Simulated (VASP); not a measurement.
Level of theory: PBE GGA, VASP's PBE PAW potentials (set 64) (plane waves; VASP).

VASP input:

**INCAR**
```
! general
SYSTEM  = CsI(110) slab
PREC    = Normal
ENCUT   = 400
LREAL   = .False.
LASPH   = .True.

! electronic loop
EDIFF   = 1E-6
NELM    = 100
NELMIN  = 4
ALGO    = Normal
LMAXMIX = 4

! smearing
ISMEAR  = 0
SIGMA   = 0.05

! functional
GGA     = PE

! output
LWAVE   = .False.
LCHARG  = .False.
LORBIT  = 11
LVHAR   = .True.

! other
LDIPOL  = .True.
IDIPOL  = 3
DIPOL   = 0.5 0.5 0.5
```

File KPOINTS:
```
K-points
0
gamma
  5 3 1
```

File POSCAR:
```
CsI(110) slab
63.6910870
  0.0733373362   0.0000000000   0.0000000000
  0.0000000000   0.1037146559   0.0000000000
  0.0000000000   0.0000000000   0.4999999971
Cs I
5 5
direct
  0.0000000000   0.5000000000   0.2946034835
  0.0000000000   0.0000000000   0.3953820046
  0.0000000000   0.5000000000   0.5000000000
  0.0000000000   0.0000000000   0.6046179954
  0.0000000000   0.5000000000   0.7053965165
  0.5000000000   0.0000000000   0.2921549500
  0.5000000000   0.5000000000   0.3954727593
  0.5000000000   0.0000000000   0.5000000000
  0.5000000000   0.5000000000   0.6045272407
  0.5000000000   1.0000000000   0.7078450500
```

POTCAR, in this order: Cs_sv I (PBE.64 set). Program: vasp_std. Read from the step before: WAVECAR.

Output of the run:

**OUTCAR**
```
 ion  position               nearest neighbor table
   1  0.000  0.500  0.295-
   2  0.000  0.000  0.395-
   3  0.000  0.500  0.500-
   4  0.000  0.000  0.605-
   5  0.000  0.500  0.705-
   6  0.500  0.000  0.292-
   7  0.500  0.500  0.395-
   8  0.500  0.000  0.500-
   9  0.500  0.500  0.605-
  10  0.500  0.000  0.708-
  LATTYP: Found a simple orthorhombic cell.
 ALAT       =     4.6709346625
 B/A-ratio  =     1.4142135667
 C/A-ratio  =     6.8178096280
 Subroutine PRICEL returns:
 Original cell was already a primitive cell.
 Subroutine GETGRP returns: Found  8 space group operations
The static configuration has the point symmetry D_2h.
The dynamic configuration has the point symmetry D_2h.
 Subroutine INISYM returns: Found  8 space group operations
 Subroutine IBZKPT returns following result:
 Found      6 irreducible k-points:

 Following reciprocal coordinates:
            Coordinates               Weight
  0.000000  0.000000  0.000000      1.000000
  0.200000  0.000000  0.000000      2.000000
  0.400000  0.000000  0.000000      2.000000
  0.000000  0.333333  0.000000      2.000000
  0.200000  0.333333  0.000000      4.000000
  0.400000  0.333333  0.000000      4.000000
   k-points           NKPTS =      6   k-points in BZ     NKDIM =      6   number of bands    NBANDS=     48
   number of dos      NEDOS =    301   number of ions     NIONS =     10
   total plane-waves  NPLWV = 122880
   dimension x,y,z NGX =    24 NGY =   32 NGZ =  160
   dimension x,y,z NGXF=    48 NGYF=   64 NGZF=  320
   ions per type =               5   5
   PREC   = normal    normal or accurate (medium, high low for compatibility)
   ISTART =      1    job   : 0-new  1-cont  2-samecut
   ICHARG =      0    charge: 1-file 2-atom 10-const
   ISPIN  =      1    spin polarized calculation?
   LNONCOLLINEAR =      F non collinear calculations
   LSORBIT =      F    spin-orbit coupling
   INIWAV =      1    electr: 0-lowe 1-rand  2-diag
   ENCUT  =  400.0 eV  29.40 Ry    5.42 a.u.   7.62 10.77 51.93*2*pi/ulx,y,z
   NELM   =    100;   NELMIN=  4; NELMDL=  0     # of ELM steps
   EDIFF  = 0.1E-05   stopping-criterion for ELM
   LREAL  =      F    real-space projection
   NLSPLINE    = F    spline interpolate recip. space projectors
   LMAXMIX     =    4 max onsite mixed and CHGCAR
   VOSKOWN=      0    Vosko Wilk Nusair interpolation
   EDIFFG = 0.1E-04   stopping-criterion for IOM
   NSW    =      0    number of steps for IOM
   NBLOCK =      1;   KBLOCK =      1    inner block; outer block
   IBRION =     -1    ionic relax: 0-MD 1-quasi-New 2-CG
   NFREE  =      0    steps in history (QN), initial steepest desc. (CG)
   ISIF   =      2    stress and relaxation
   ISYM   =      2    0-nonsym 1-usesym 2-fastsym
   TEIN   =    0.0    initial temperature
   TEBEG  =    0.0;   TEEND  =   0.0 temperature during run
   SMASS  =  -3.00    Nose mass-parameter (am)
   PSTRESS=    0.0 pullay stress
   NELECT =      80.0000    total number of electrons
   EFERMI =   0.00;   METHOD = LEGACY
   ISMEAR =     0;   SIGMA  =   0.05  broadening in eV -4-tet -1-fermi 0-gaus
   IALGO  =     38    algorithm
   LDIAG  =      T    sub-space diagonalisation (order eigenvalues)
   IMIX   =      4    mixing-type and parameters
     AMIX     =   0.40;   BMIX     =  1.00
     AMIX_MAG =   1.60;   BMIX_MAG =  1.00
     AMIN     =   0.10
   GGA     = PE    functional components
   VOSKOWN =     0    Vosko Wilk Nusair interpolation
   LHFCALC =     F    Hartree Fock is set to
...
```

OSZICAR:
```
       N       E                     dE             d eps       ncg     rms          rms(c)
DAV:   1    -0.268108464212E+02   -0.26811E+02   -0.51613E-04   696   0.124E-01    0.408E-02
DAV:   2    -0.268108272939E+02    0.19127E-04   -0.16949E-04   672   0.442E-02    0.154E-02
DAV:   3    -0.268108110931E+02    0.16201E-04   -0.14731E-05   584   0.181E-02    0.133E-02
DAV:   4    -0.268107969246E+02    0.14169E-04   -0.31961E-05   640   0.269E-02    0.790E-03
DAV:   5    -0.268107978806E+02   -0.95598E-06   -0.19748E-05   672   0.121E-02    0.639E-03
DAV:   6    -0.268107972554E+02    0.62517E-06   -0.69627E-07   448   0.359E-03
   1 F= -.26810797E+02 E0= -.26810797E+02  d E =-.522684E-12
```

### OUTCAR
```
------------------------ aborting loop because EDIFF is reached ----------------------------------------
  FORCE on cell =-STRESS in cart. coord.  units (eV):
  Direction    XX          YY          ZZ          XY          YZ          ZX
  --------------------------------------------------------------------------------------
  Total        0.3355663     -2.1588039     -0.2519739     -0.0000000      0.0000000      0.0000000
  in kB        0.5471642     -3.5200800     -0.4108610     -0.0000000      0.0000000      0.0000000
  external PRESSURE =      -1.1279256 kB  Pullay stress =       0.0000000 kB
  volume of cell :      982.59
      direct lattice vectors                 reciprocal lattice vectors
     4.670934662  0.000000000  0.000000000     0.214089914  0.000000000  0.000000000
     0.000000000  6.605699169  0.000000000     0.000000000  0.151384429  0.000000000
     0.000000000  0.000000000 31.845543314     0.000000000  0.000000000  0.031401568
 POSITION                                       TOTAL-FORCE (eV/Angst)
 -----------------------------------------------------------------------------------
      0.00000      3.30285      9.38181        -0.000000     -0.000000      0.006226
      0.00000      0.00000     12.59115         0.000000     -0.000000     -0.017574
      0.00000      3.30285     15.92277         0.000000     -0.000000      0.000000
      0.00000      0.00000     19.25439         0.000000      0.000000      0.017574
      0.00000      3.30285     22.46374         0.000000     -0.000000     -0.006226
      2.33547      0.00000      9.30383         0.000000     -0.000000      0.009574
      2.33547      3.30285     12.59404         0.000000     -0.000000      0.016445
      2.33547      0.00000     15.92277         0.000000     -0.000000      0.000000
      2.33547      3.30285     19.25150         0.000000     -0.000000     -0.016445
      2.33547      0.00000     22.54171        -0.000000     -0.000000     -0.009574
 -----------------------------------------------------------------------------------
    total drift:                               -0.000000      0.000000      0.000000
  FREE ENERGIE OF THE ION-ELECTRON SYSTEM (eV)
  ---------------------------------------------------
  free  energy   TOTEN  =       -26.8107972554 eV

  energy  without entropy=      -26.8107972554  energy(sigma->0) =      -26.81079726

 total charge

# of ion       s       p       d       tot
------------------------------------------
    1        1.841   4.705   0.022   6.568
    2        1.842   4.705   0.024   6.572
    3        1.842   4.705   0.023   6.571
    4        1.842   4.705   0.024   6.572
    5        1.841   4.705   0.022   6.568
    6        1.494   2.823   0.001   4.318
    7        1.495   2.832   0.002   4.328
    8        1.495   2.830   0.001   4.326
    9        1.495   2.832   0.002   4.328
   10        1.494   2.823   0.001   4.318
--------------------------------------------------
tot         16.683  37.664   0.122  54.469
```
(Selected blocks of OUTCAR.)

OUTCAR:
```
 val. band max:       -2.0146571831   @ k =   0.0000   0.0000   0.0000

 cond. band min:       1.3104493004   @ k =   0.0000   0.0000   0.0000


 Fermi energy:        -1.7779355902

 k-point     1 :       0.0000    0.0000    0.0000
  band No.  band energies     occupation
      1     -22.9953      2.00000
      2     -22.9953      2.00000
      3     -22.7891      2.00000
      4     -22.7029      2.00000
      5     -22.7015      2.00000
      6     -12.8634      2.00000
      7     -12.8555      2.00000
      8     -12.7521      2.00000
      9     -12.4796      2.00000
     10     -12.4779      2.00000
     11      -9.8796      2.00000
     12      -9.8618      2.00000
     13      -9.8217      2.00000
     14      -9.8136      2.00000
     15      -9.7030      2.00000
     16      -9.6908      2.00000
     17      -9.6907      2.00000
     18      -9.6531      2.00000
     19      -9.5619      2.00000
     20      -9.5025      2.00000
     21      -9.4810      2.00000
     22      -9.4760      2.00000
     23      -9.4645      2.00000
     24      -9.3839      2.00000
     25      -9.3783      2.00000
     26      -3.1566      2.00000
     27      -3.1441      2.00000
     28      -3.0482      2.00000
     29      -2.9115      2.00000
     30      -2.8656      2.00000
     31      -2.6799      2.00000
     32      -2.5580      2.00000
     33      -2.4840      2.00000
     34      -2.4532      2.00000
     35      -2.4295      2.00000
     36      -2.4110      2.00000
     37      -2.4031      2.00000
     38      -2.3441      2.00000
     39      -2.0182      2.00000
     40      -2.0147      2.00000
     41       1.3104      0.00000
     42       1.5366      0.00000
     43       1.9569      0.00000
     44       2.1711      0.00000
     45       2.1717      0.00000
     46       2.2177      0.00000
     47       2.2290      0.00000
     48       2.5192      0.00000

 k-point     2 :       0.2000    0.0000    0.0000
  band No.  band energies     occupation
...
```

Unless said otherwise, spin-orbit coupling is left out, though it shifts the bands of the heavy elements here.

The cell is a thin slab with vacuum, built from CsI (CsCl type): (110) face.
